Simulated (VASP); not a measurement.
VASP input:

### INCAR
```
SYSTEM = AlN
PREC = Accurate
ENCUT = 300
EDIFF = 1E-6
NELM = 100
ALGO = Normal
LREAL = .FALSE.
LASPH = .TRUE.
ISMEAR = 0
SIGMA = 0.05
GGA = PE
LWAVE = .FALSE.
LCHARG = .FALSE.
ISIF = 3
IBRION = 2
NSW = 40
EDIFFG = -0.01
```

File KPOINTS:
```
Automatic mesh
0
Gamma
6 6 4
0 0 0
```

**POSCAR**
```
AlN
1
    1.5861000000    -2.7472060000     0.0000000000
    1.5861000000     2.7472060000     0.0000000000
    0.0000000000     0.0000000000     5.0796000000
Al N
2 2
Direct
  0.6666670000   0.3333330000   0.5000000000
  0.3333330000   0.6666670000   0.0000000000
  0.6666670000   0.3333330000   0.8820000000
  0.3333330000   0.6666670000   0.3820000000
```

POTCAR, in this order: Al N (PBE.64 set). Program: vasp_std.

The resulting files:

File standard output:
```
...
DAV:   2    -0.301490977248E+02    0.10627E+01   -0.37169E+00   564   0.152E+01    0.159E+00
DAV:   3    -0.301352417732E+02    0.13856E-01   -0.15181E-01   576   0.302E+00    0.725E-01
DAV:   4    -0.301296943589E+02    0.55474E-02   -0.56907E-03   560   0.620E-01    0.372E-01
DAV:   5    -0.301280145358E+02    0.16798E-02   -0.11006E-03   536   0.280E-01    0.118E-01
DAV:   6    -0.301279888992E+02    0.25637E-04   -0.12815E-04   596   0.850E-02    0.267E-02
DAV:   7    -0.301279887315E+02    0.16769E-06   -0.24351E-06   532   0.143E-02
   3 F= -.30127989E+02 E0= -.30127989E+02  d E =-.405006E+00
 ZBRENT: interpolating
 bond charge predicted
       N       E                     dE             d eps       ncg     rms          rms(c)
DAV:   1    -0.301295366382E+02   -0.15477E-02   -0.15385E-02   552   0.118E+00    0.173E-01
DAV:   2    -0.301288765053E+02    0.66013E-03   -0.22316E-03   572   0.367E-01    0.400E-02
DAV:   3    -0.301288687665E+02    0.77387E-05   -0.90227E-05   572   0.766E-02    0.197E-02
DAV:   4    -0.301288663965E+02    0.23700E-05   -0.25416E-06   492   0.136E-02    0.113E-02
DAV:   5    -0.301288662299E+02    0.16662E-06   -0.65373E-07   256   0.741E-03
   4 F= -.30128866E+02 E0= -.30128866E+02  d E =-.405884E+00
 ZBRENT: interpolating
 bond charge predicted
       N       E                     dE             d eps       ncg     rms          rms(c)
DAV:   1    -0.301289911991E+02   -0.12480E-03   -0.40766E-03   552   0.608E-01    0.909E-02
DAV:   2    -0.301288114584E+02    0.17974E-03   -0.60804E-04   572   0.191E-01    0.212E-02
DAV:   3    -0.301288097379E+02    0.17206E-05   -0.24707E-05   572   0.401E-02    0.941E-03
DAV:   4    -0.301288092646E+02    0.47331E-06   -0.67613E-07   284   0.713E-03
   5 F= -.30128809E+02 E0= -.30128809E+02  d E =-.405827E+00
 ZBRENT: accuracy reached
 bond charge predicted
       N       E                     dE             d eps       ncg     rms          rms(c)
DAV:   1    -0.301299081950E+02   -0.10985E-02   -0.37501E-02   532   0.181E+00    0.171E-01
DAV:   2    -0.301292332268E+02    0.67497E-03   -0.12861E-03   580   0.310E-01    0.766E-02
DAV:   3    -0.301290903830E+02    0.14284E-03   -0.26137E-04   584   0.131E-01    0.251E-02
DAV:   4    -0.301290706400E+02    0.19743E-04   -0.44218E-05   612   0.562E-02    0.787E-03
DAV:   5    -0.301290694518E+02    0.11882E-05   -0.57883E-06   552   0.193E-02    0.450E-03
DAV:   6    -0.301290692430E+02    0.20881E-06   -0.21286E-07   252   0.431E-03
   6 F= -.30129069E+02 E0= -.30129069E+02  d E =-.259978E-03
 trial-energy change:   -0.000260  1 .order   -0.000259   -0.001115    0.000596
 bond charge predicted
       N       E                     dE             d eps       ncg     rms          rms(c)
DAV:   1    -0.301292705991E+02   -0.20115E-03   -0.45335E-03   536   0.629E-01    0.595E-02
DAV:   2    -0.301291909597E+02    0.79639E-04   -0.15504E-04   572   0.108E-01    0.266E-02
DAV:   3    -0.301291744560E+02    0.16504E-04   -0.31010E-05   588   0.451E-02    0.876E-03
DAV:   4    -0.301291720654E+02    0.23905E-05   -0.52508E-06   576   0.194E-02    0.272E-03
DAV:   5    -0.301291719730E+02    0.92404E-07   -0.60090E-07   252   0.652E-03
   7 F= -.30129172E+02 E0= -.30129172E+02  d E =-.362708E-03
 bond charge predicted
       N       E                     dE             d eps       ncg     rms          rms(c)
DAV:   1    -0.301294239464E+02   -0.25188E-03   -0.22709E-02   504   0.140E+00    0.493E-02
DAV:   2    -0.301293956836E+02    0.28263E-04   -0.27486E-04   596   0.143E-01    0.247E-02
DAV:   3    -0.301293785016E+02    0.17182E-04   -0.22652E-05   584   0.405E-02    0.815E-03
DAV:   4    -0.301293769056E+02    0.15960E-05   -0.36465E-06   536   0.160E-02    0.257E-03
DAV:   5    -0.301293769598E+02   -0.54194E-07   -0.18524E-07   252   0.405E-03
   8 F= -.30129377E+02 E0= -.30129377E+02  d E =-.204987E-03
 trial-energy change:   -0.000205  1 .order   -0.000204   -0.000313   -0.000096
 bond charge predicted
       N       E                     dE             d eps       ncg     rms          rms(c)
DAV:   1    -0.301294077716E+02   -0.30866E-04   -0.44100E-03   504   0.617E-01    0.217E-02
DAV:   2    -0.301294022601E+02    0.55115E-05   -0.53584E-05   596   0.630E-02    0.108E-02
DAV:   3    -0.301293990224E+02    0.32377E-05   -0.44639E-06   568   0.180E-02    0.357E-03
DAV:   4    -0.301293987511E+02    0.27134E-06   -0.64524E-07   252   0.707E-03
   9 F= -.30129399E+02 E0= -.30129399E+02  d E =-.226778E-03
 reached required accuracy - stopping structural energy minimisation
```

### OUTCAR
```
------------------------ aborting loop because EDIFF is reached ----------------------------------------
  FORCE on cell =-STRESS in cart. coord.  units (eV):
  Direction    XX          YY          ZZ          XY          YZ          ZX
  --------------------------------------------------------------------------------------
  Total        0.0066384      0.0066384      0.0115009      0.0000000      0.0000000      0.0000000
  in kB        0.2681326      0.2681326      0.4645348      0.0000000      0.0000000      0.0000000
  external PRESSURE =       0.3336000 kB  Pullay stress =       0.0000000 kB
  volume of cell :       39.67
      direct lattice vectors                 reciprocal lattice vectors
     1.530750301 -2.651337486  0.000000000     0.326637205 -0.188584065  0.000000000
     1.530750301  2.651337486 -0.000000000     0.326637205  0.188584065 -0.000000000
     0.000000000  0.000000000  4.886814704     0.000000000  0.000000000  0.204632273
  FREE ENERGIE OF THE ION-ELECTRON SYSTEM (eV)
  ---------------------------------------------------
  free  energy   TOTEN  =       -30.1293987511 eV

  energy  without entropy=      -30.1293987510  energy(sigma->0) =      -30.12939875

 reached required accuracy - stopping structural energy minimisation
```
(Selected blocks of OUTCAR.)

Problem. Read the log: what went wrong, and how is it fixed?

Solution. The cause: ENCUT is too low for a cell relaxation, so Pulay stress biases the volume. The run ends without an error. Against the sound run, the energy per atom (σ→0) decreases by 0.087 eV/atom; the band gap goes up by 0.52 eV; the volume falls by 6.8 %. To mend it, set ENCUT = 520.

The mended run (PBE GGA, plane waves, VASP's PBE PAW potentials (set 64)) converges, and its OSZICAR ends with
```
   5 F= -.29780069E+02 E0= -.29780069E+02  d E =-.917417E-05
```

The compound is AlN in the wurtzite structure.
